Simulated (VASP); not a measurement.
# Band edges against the vacuum: Ge(110), part 4 of 4

Aim: ionisation energy and electron affinity of Ge(110), from a slab and a bulk run lined up through core potentials. The crystal is strained by -1 % in the plane, against this functional's own lattice.

VASP 6.6.1; PBE; plane waves and PAW (Ge).

So far. Step 5 (Band edges of the strained bulk): The run ends at a pressure of 0.72 GPa, with forces up to 0.013 eV/Å. Step 6 (Relaxing the slab): The run ended after 21 ionic steps, 0.034 eV below its first step, once the forces on the free atoms met EDIFFG = -0.03.

## 7. Vacuum level and density of states

A static run writes the electrostatic potential without exchange and correlation (LVHAR), which is flat in the vacuum and gives the level to count from. The dipole correction cancels the field that unlike faces would set up across the vacuum.

File INCAR:

```
SYSTEM = Ge
PREC = Normal
ENCUT = 320
EDIFF = 1E-06
NELM = 120
ISMEAR = 0
SIGMA = 0.03
LREAL = Auto
ALGO = Fast
GGA = PE
NBANDS = 54
LORBIT = 11
LWAVE = .FALSE.
LCHARG = .TRUE.
KPAR = 2
IDIPOL = 3
LDIPOL = .TRUE.
DIPOL = 0.5 0.5 0.5
LVHAR = .TRUE.
LVACPOTAV = .TRUE.
NEDOS = 1500
```

File POSCAR:

```
Ge
1.0
    4.0524922713      0.0000000000      0.0000000000
    0.0000000000      5.7310895316      0.0000000000
    0.0000000000      0.0000000000     32.4582320272
Ge
18
Direct
    0.7500000000      0.3773582209      0.7550411422
    0.2500000000      0.6226417791      0.7550411422
    0.2500000000      0.8692288466      0.6915599530
    0.7500000000      0.1307711534      0.6915599530
    0.7500000000      0.3728455134      0.6271168644
    0.2500000000      0.6271544866      0.6271168644
    0.2500000000      0.8730740347      0.5633706274
    0.7500000000      0.1269259653      0.5633706274
    0.7500000000      0.3746776491      0.5000000000
    0.2500000000      0.6253223509      0.5000000000
    0.2500000000      0.8730740347      0.4366293726
    0.7500000000      0.1269259653      0.4366293726
    0.7500000000      0.3728455134      0.3728831356
    0.2500000000      0.6271544866      0.3728831356
    0.2500000000      0.8692288466      0.3084400470
    0.7500000000      0.1307711534      0.3084400470
    0.7500000000      0.3773582209      0.2449588578
    0.2500000000      0.6226417791      0.2449588578
```

File KPOINTS:

```
Automatic mesh
0
Gamma
6 4 1
0 0 0
```

File KPOINTS_OPT:

```
Line mode
14
Line-mode
Reciprocal
  0.00000000   0.00000000   0.00000000 GAMMA
  0.50000000   0.00000000   0.00000000 X

  0.50000000   0.00000000   0.00000000 X
  0.50000000   0.50000000   0.00000000 S

  0.50000000   0.50000000   0.00000000 S
  0.00000000   0.50000000   0.00000000 Y

  0.00000000   0.50000000   0.00000000 Y
  0.00000000   0.00000000   0.00000000 GAMMA

  0.00000000   0.00000000   0.00000000 GAMMA
  0.50000000   0.50000000   0.00000000 S
```

The projector-augmented-wave data sets are Ge (PBE family, release 64).

Run with:

```
$ mpirun -np 4 vasp_std
```

Log:

```text
[banner, memory and clock lines left out]
running    4 mpi-ranks, on    1 nodes
 distrk:  each k-point on    2 cores,    2 groups
 distr:  one band on    1 cores,    2 groups

 POSCAR found type information on POSCAR Ge
 POSCAR found :  1 types and      18 ions
 LDA part: xc-table for (Slater+PW92), standard interpolation
 POSCAR, INCAR and KPOINTS ok, starting setup
 FFT: planning ... GRIDC
 FFT: planning ... GRID_SOFT
 FFT: planning ... GRID
 WAVECAR not read
 entering main loop
       N       E                     dE             d eps       ncg     rms          rms(c)
DAV:   1     0.281020449903E+03    0.28102E+03   -0.18288E+04  1296   0.684E+02
DAV:   2    -0.455512298166E+02   -0.32657E+03   -0.31510E+03  1740   0.145E+02
DAV:   3    -0.768006474811E+02   -0.31249E+02   -0.30591E+02  1592   0.471E+01
DAV:   4    -0.778423437111E+02   -0.10417E+01   -0.10347E+01  1760   0.914E+00
DAV:   5    -0.778676992297E+02   -0.25356E-01   -0.25332E-01  1688   0.134E+00    0.801E+00
RMM:   6    -0.774020905104E+02    0.46561E+00   -0.27928E-01  1431   0.134E+00    0.484E+00
RMM:   7    -0.774793386920E+02   -0.77248E-01   -0.71312E-01  1661   0.206E+00    0.143E+00
RMM:   8    -0.771601794993E+02    0.31916E+00   -0.15223E-01  1589   0.945E-01    0.339E-01
RMM:   9    -0.771670509311E+02   -0.68714E-02   -0.30706E-02  1639   0.463E-01    0.172E-01
RMM:  10    -0.771668102897E+02    0.24064E-03   -0.50410E-03  1618   0.211E-01    0.595E-02
RMM:  11    -0.771670116113E+02   -0.20132E-03   -0.12510E-03  1711   0.101E-01    0.348E-02
RMM:  12    -0.771672241903E+02   -0.21258E-03   -0.85880E-04  1574   0.700E-02    0.179E-02
RMM:  13    -0.771674148665E+02   -0.19068E-03   -0.18391E-04  1697   0.296E-02    0.120E-02
RMM:  14    -0.771676354935E+02   -0.22063E-03   -0.10918E-04  1535   0.223E-02    0.563E-03
RMM:  15    -0.771677226984E+02   -0.87205E-04   -0.38024E-05  1522   0.121E-02    0.317E-03
RMM:  16    -0.771677611163E+02   -0.38418E-04   -0.15307E-05  1394   0.763E-03    0.201E-03
RMM:  17    -0.771678092304E+02   -0.48114E-04   -0.31119E-06  1223   0.352E-03    0.126E-03
RMM:  18    -0.771678464838E+02   -0.37253E-04   -0.49347E-06  1240   0.292E-03    0.826E-04
RMM:  19    -0.771678748404E+02   -0.28357E-04   -0.19701E-06  1109   0.208E-03    0.434E-04
RMM:  20    -0.771678837930E+02   -0.89525E-05   -0.65116E-07   782   0.114E-03    0.199E-04
RMM:  21    -0.771678868919E+02   -0.30990E-05   -0.25066E-07   628   0.869E-04    0.664E-05
RMM:  22    -0.771678879364E+02   -0.10445E-05   -0.10435E-07   550   0.769E-04    0.280E-05
RMM:  23    -0.771678880571E+02   -0.12070E-06   -0.21188E-08   429   0.682E-04
|                                                                             |
|           W    W    AA    RRRRR   N    N  II  N    N   GGGG   !!!           |
|           W    W   A  A   R    R  NN   N  II  NN   N  G    G  !!!           |
|           W    W  A    A  R    R  N N  N  II  N N  N  G       !!!           |
|           W WW W  AAAAAA  RRRRR   N  N N  II  N  N N  G  GGG   !            |
|           WW  WW  A    A  R   R   N   NN  II  N   NN  G    G                |
|           W    W  A    A  R    R  N    N  II  N    N   GGGG   !!!           |
|                                                                             |
|     Did not find any points to average over, which means that no vacuum     |
|     field-free region was found. Please increase the size of  your cell     |
|     in the dimension of the dipole correction to obtain accurate            |
|     workfunction values.                                                    |
|                                                                             |

   1 F= -.77167888E+02 E0= -.77163688E+02  d E =-.840009E-02
 Start KPOINTS_OPT (optional k-point list driver)
k-point batch [1-12\70]
       N       E                     dE             ncg
DAV:   1    -0.426796068313E+03   -0.70658E+04     1296
DAV:   2    -0.423452176527E+04   -0.38077E+04     1670
DAV:   3    -0.461395319229E+04   -0.37943E+03     1570
DAV:   4    -0.462641537021E+04   -0.12462E+02     1792
DAV:   5    -0.462666417214E+04   -0.24880E+00     1618
DAV:   6    -0.462667435008E+04   -0.10178E-01     1792
DAV:   7    -0.462667469646E+04   -0.34639E-03     1664
DAV:   8    -0.462667471512E+04   -0.18654E-04     1680
DAV:   9    -0.462667471594E+04   -0.81970E-06     1200
[...]
k-point batch [61-70\70]
       N       E                     dE             ncg
DAV:   1    -0.239590414977E+03   -0.12339E+05     1080
DAV:   2    -0.334982465671E+04   -0.31102E+04     1480
DAV:   3    -0.363478294725E+04   -0.28496E+03     1304
DAV:   4    -0.364305922682E+04   -0.82763E+01     1472
DAV:   5    -0.364323739403E+04   -0.17817E+00     1400
DAV:   6    -0.364324488638E+04   -0.74923E-02     1504
DAV:   7    -0.364324516529E+04   -0.27891E-03     1424
DAV:   8    -0.364324518048E+04   -0.15195E-04     1408
DAV:   9    -0.364324518113E+04   -0.64945E-06      992
```

The job ended after 6.8 min (4 MPI ranks of AMD EPYC 7571, shared host; peak memory 1.2 GiB).

Parts of OUTCAR (step 7):

```text
   NELECT =      72.0000    total number of electrons

 E-fermi :  -0.3336

 k-point     1 :       0.0000    0.0000    0.0000
  band No.  band energies     occupation
    ...
     29      -1.3840      2.00000
     30      -1.2485      2.00000
     31      -1.0121      2.00000
     32      -0.8954      2.00000
     33      -0.4784      2.00000
     34      -0.1643      0.00000
     35      -0.0889      0.00000
     36      -0.0617      0.00000
     37       0.1263      0.00000
     38       0.3742      0.00000
    ...

  Total        3.7296135      0.4375610      0.6305891      0.0000000      0.0000000      0.0000000
  in kB        7.9266587      0.9299614      1.3402098      0.0000000      0.0000000      0.0000000
  external PRESSURE =       3.3989433 kB  Pullay stress =       0.0000000 kB

 POSITION                                       TOTAL-FORCE (eV/Angst)
 -----------------------------------------------------------------------------------
      3.03937      2.16267     24.50730         0.000000      0.007458     -0.005684
      1.01312      3.56842     24.50730         0.000000     -0.007458     -0.005684
      1.01312      4.98163     22.44681         0.000000      0.023372      0.017746
      3.03937      0.74946     22.44681         0.000000     -0.023372      0.017746
      3.03937      2.13681     20.35510         0.000000     -0.017624      0.014614
      1.01312      3.59428     20.35510        -0.000000      0.017624      0.014614
      1.01312      5.00367     18.28601         0.000000      0.017814      0.001653
      3.03937      0.72742     18.28601         0.000000     -0.017814      0.001653
      3.03937      2.14731     16.22912        -0.000000     -0.020378      0.000000
      1.01312      3.58378     16.22912         0.000000      0.020378      0.000000
      1.01312      5.00367     14.17222         0.000000      0.017814     -0.001653
      3.03937      0.72742     14.17222         0.000000     -0.017814     -0.001653
      3.03937      2.13681     12.10313        -0.000000     -0.017624     -0.014614
      1.01312      3.59428     12.10313         0.000000      0.017624     -0.014614
      1.01312      4.98163     10.01142         0.000000      0.023372     -0.017746
      3.03937      0.74946     10.01142         0.000000     -0.023372     -0.017746
      3.03937      2.16267      7.95093         0.000000      0.007458      0.005684
      1.01312      3.56842      7.95093         0.000000     -0.007458      0.005684
 -----------------------------------------------------------------------------------
    total drift:                               -0.000000     -0.000000      0.000000

  FREE ENERGIE OF THE ION-ELECTRON SYSTEM (eV)
  ---------------------------------------------------
  free  energy   TOTEN  =       -77.1678880571 eV

  energy  without entropy=      -77.1594879691  energy(sigma->0) =      -77.16368801

 vacuum level on the upper side and lower side of the slab         4.438         4.438

[... 9 parts as in an earlier step ...]

[... 9 further parts left out ...]
```

Numbers from this step:

```
electronic cycles                          : 23
free energy (TOTEN)                        : -77.1679 eV
energy at zero smearing                    : -77.1637 eV
Fermi energy                               : -0.3336 eV
vacuum levels                              : 4.438, 4.438 eV
work functions of the upper and lower face : 4.772, 4.772 eV
```

Electronic bands along the path, in eV, zero at the Fermi level; # counts the bands kept:

```
          point    #28    #29    #30    #31    #32    #33   #34   #35
              Γ  -0.14   0.17   0.24   0.27   0.46   0.71  1.20  1.46
0.54 of the way  -1.54  -1.05  -0.31  -0.28   0.28   0.64  1.43  1.47
              X  -1.70  -1.70  -0.13  -0.13  -0.04  -0.04  1.27  1.27
0.54 of the way  -1.57  -1.57  -0.17  -0.17  -0.02  -0.02  1.66  1.66
              S  -1.27  -1.27  -0.53  -0.53  -0.07  -0.07  1.31  1.31
0.54 of the way  -1.20  -1.14  -0.04  -0.01   0.39   0.40  1.95  2.07
              Y  -0.92  -0.90  -0.23  -0.23  -0.06  -0.05  0.75  1.03
0.46 of the way  -0.45  -0.44  -0.17  -0.07   0.35   0.39  1.04  1.23
              Γ  -0.14   0.17   0.24   0.27   0.46   0.71  1.20  1.46
0.46 of the way  -1.10  -0.76  -0.19   0.13   0.14   0.30  1.69  1.94
              S  -1.27  -1.27  -0.53  -0.53  -0.07  -0.07  1.31  1.31
```

The planar average of the electrostatic potential oscillates, so the rows of the table below give means over windows of 2.03 Å about each position, cut where the curve ends. Its maxima inside the range that stand out by 2 % of the span (Å: eV): 9.0: 0.515, 11.0: 0.503, 13.2: 0.268, 15.2: 0.264, 17.2: 0.264, 19.3: 0.268, 21.4: 0.503, 23.4: 0.515. Its minima: 8.2: -4.51, 10.3: -4.73, 12.4: -4.88, 14.4: -4.89, 16.5: -4.90, 18.0: -4.89, 20.1: -4.88, 22.2: -4.73, 24.2: -4.51.

Zero at the Fermi level. Table of planar average of the electrostatic potential by height; means over each step:

| height (Å) | planar average of the electrostatic potential (eV) |
| --- | --- |
| 1.01 | 4.77 |
| 3.04 | 4.77 |
| 5.08 | 4.72 |
| 7.11 | 0.171 |
| 9.14 | -2.79 |
| 11.17 | -2.88 |
| 13.20 | -3.03 |
| 15.23 | -3.09 |
| 17.26 | -3.09 |
| 19.29 | -3.03 |
| 21.32 | -2.88 |
| 23.35 | -2.79 |
| 25.38 | 0.266 |
| 27.41 | 4.72 |
| 29.44 | 4.77 |
| 31.47 | 4.77 |

Density of states in the PAW spheres, an atom over height of the layer and energy from the Fermi level.

Values in states/eV, 22 rows by 9 columns, each cell a mean:
```
0.455 0.220 0.124 0.068 0.059 0.068 0.124 0.220 0.455
0.676 0.278 0.146 0.118 0.097 0.118 0.146 0.278 0.676
0.300 0.142 0.081 0.085 0.068 0.085 0.081 0.142 0.300
0.165 0.081 0.138 0.165 0.142 0.165 0.138 0.081 0.165
0.211 0.261 0.275 0.318 0.329 0.318 0.275 0.261 0.211
0.322 0.312 0.339 0.341 0.285 0.341 0.339 0.312 0.322
0.388 0.422 0.408 0.347 0.463 0.347 0.408 0.422 0.388
0.341 0.428 0.395 0.426 0.396 0.426 0.395 0.428 0.341
0.219 0.379 0.356 0.310 0.281 0.310 0.356 0.379 0.219
0.158 0.327 0.356 0.336 0.333 0.336 0.356 0.327 0.158
0.106 0.209 0.313 0.358 0.374 0.358 0.313 0.209 0.106
0.068 0.076 0.094 0.109 0.120 0.109 0.094 0.076 0.068
0.033 0.023 0.020 0.025 0.036 0.025 0.020 0.023 0.033
0.133 0.089 0.076 0.087 0.093 0.087 0.076 0.089 0.133
0.118 0.075 0.087 0.077 0.048 0.077 0.087 0.075 0.118
0.151 0.147 0.100 0.120 0.117 0.120 0.100 0.147 0.151
0.113 0.048 0.050 0.065 0.105 0.065 0.050 0.048 0.113
0.275 0.197 0.210 0.148 0.131 0.148 0.210 0.197 0.275
0.192 0.314 0.245 0.209 0.166 0.209 0.245 0.314 0.192
0.300 0.335 0.361 0.389 0.436 0.389 0.361 0.335 0.300
0.166 0.138 0.189 0.258 0.243 0.258 0.189 0.138 0.166
0.082 0.094 0.077 0.091 0.035 0.091 0.077 0.094 0.082
```
Columns: height of the layer (Å) from 8 to 24.5; rows upwards: energy from the Fermi level (eV) from -7.9 to 0.5.

Electrostatic potential energy in the cb plane at fractional x = 0.250, with atoms of Ge within 0.2 Å of it. With pseudopotentials it is smooth inside the atoms' cores, unlike the true potential.

Ten even steps from '0' (-30 eV) to '9' (4 eV), each cell a mean:
```
20202799998402016899986101058999999999999999
13940688987219605888884078138999999999999999
21411787777304216876775034047777899999999999
62025741036620147510267410366311589999999999
87777603404777776115127776773042179999999999
88988506813889986049217899872196068999999999
89998611205899997202038999984021179999999999
99999852247899998632478999987422689999999999
99999988888999999888889999999878899999999999
99999999999999999999999999999999999999999999
99999999999999999999999999999999999999999999
99999999999999999999999999999999999999999999
99999999999999999999999999999999999999999999
88888999999888889999999888899999999999999999
73237899998742368999998632589999999999999999
```
Columns run along c (16.0 Å, from fractional 0.42 to 0.91 of the cell; values clipped at the 3rd and 97th percentile), rows up along b (5.7 Å). Atoms in or near the plane, at fractional coordinates: Ge at (0.76, 0.62), Ge at (0.69, 0.87), Ge at (0.63, 0.63), Ge at (0.56, 0.87), Ge at (0.50, 0.63), Ge at (0.44, 0.87).

Valence density in the cb plane at fractional x = 0.250, with atoms of Ge within 0.2 Å of it. It is the smooth field of the valence electrons, not physical close to the nuclei.

Values in e/Å³, 8 rows by 16 columns, each cell a mean:
```
0.23 0.26 0.13 0.14 0.25 0.25 0.14 0.12 0.27 0.23 0.16 0.05 0.02 0.00 0.00 0.00
0.33 0.36 0.33 0.34 0.34 0.34 0.34 0.32 0.36 0.30 0.34 0.25 0.06 0.01 0.00 0.00
0.26 0.29 0.28 0.30 0.28 0.27 0.30 0.27 0.29 0.26 0.32 0.24 0.14 0.01 0.00 0.00
0.08 0.11 0.27 0.27 0.10 0.10 0.27 0.27 0.11 0.09 0.25 0.26 0.12 0.01 0.00 0.00
0.03 0.04 0.18 0.16 0.04 0.03 0.16 0.17 0.04 0.04 0.14 0.19 0.05 0.00 0.00 0.00
0.03 0.03 0.05 0.05 0.03 0.03 0.04 0.05 0.03 0.03 0.05 0.05 0.02 0.00 0.00 0.00
0.07 0.06 0.02 0.03 0.07 0.07 0.03 0.02 0.06 0.07 0.03 0.02 0.01 0.00 0.00 0.00
0.24 0.21 0.04 0.05 0.22 0.22 0.05 0.04 0.19 0.23 0.06 0.01 0.00 0.00 0.00 0.00
```
Columns run along c (16.0 Å, from fractional 0.42 to 0.91 of the cell), rows up along b (5.7 Å). Atoms in or near the plane, at fractional coordinates: Ge at (0.76, 0.62), Ge at (0.69, 0.87), Ge at (0.63, 0.63), Ge at (0.56, 0.87), Ge at (0.50, 0.63), Ge at (0.44, 0.87).

The map of layer states is cut here 0.5 eV above the Fermi level, so it leaves out the states above that.

The vacuum level lies 4.77 eV above the Fermi level at the upper face; both faces agree, as the slab has next to no dipole.

The program found no field-free point at its default tolerance, but its printed level agrees with the flat part of the planar average.

On this mesh the fine structure of the density of states is sampling noise, and high empty states may be cut by the number of bands.

## 8. Lining up bulk and slab

This step: band edges against the vacuum, PBE; plane waves and PAW (VASP 6.6.1).

Derived from the runs above.

This step gave:

```
ionisation energy       : 4.543 eV
offset spread           : 0.02790 eV
bulk gap                : 0 eV
slab gap                : 0 eV
buckling                : 0 Å
tilt                    : 0 degree
surface energy, relaxed : 1.262 J/m²
```

The averaged core potentials of the four middle atoms lie -3.452 eV from those of the bulk run. The Fermi level of the gapless bulk (3.347 eV), moved by that offset, is taken from the upper vacuum level (4.438 eV).

## 9. Outcome

| Quantity | Value |
| --- | --- |
| ionisation energy | 4.54 eV |
| buckling | 0 Å |
| surface energy, relaxed | 1.26 J/m² |

In words: The bulk Fermi level lies 4.54 eV below the vacuum of Ge(110), strained by -1 % in the plane; the bulk gap is closed at this level, so no affinity is given. The symmetry kept forbids the top layer to buckle, so all numbers belong to a flat surface that may not be the lowest. It costs 1.26 J/m². The offsets of the four middle atoms spread by 0.03 eV; a shift common to all four would not show in it. The bulk edges are read on a mesh, so a band minimum between its points makes the gap too large and the affinity too small. One thickness was run. Semilocal band edges put the valence top too high and the gap too small. Spin-orbit coupling, left out here, would raise the valence top further.

[Lines on the potential files, build, host, timing and source positions are cut from VASP's logs without a mark.]

[Logs are printed without paths, hosts, clocks, repeated set-up lines and the standing remarks that a program may print on its own settings, such as how far it seeks lower states.]

[Hosts, paths, dates, database ids (printed as entryN), source tags and the programs' standing remarks are cut or masked in the printed files.]

[Runs that stopped without an error message from VASP are left out.]

[In band tables of VASP the shares of atoms and orbitals are scaled to a sum of 1 inside the atoms' spheres.]
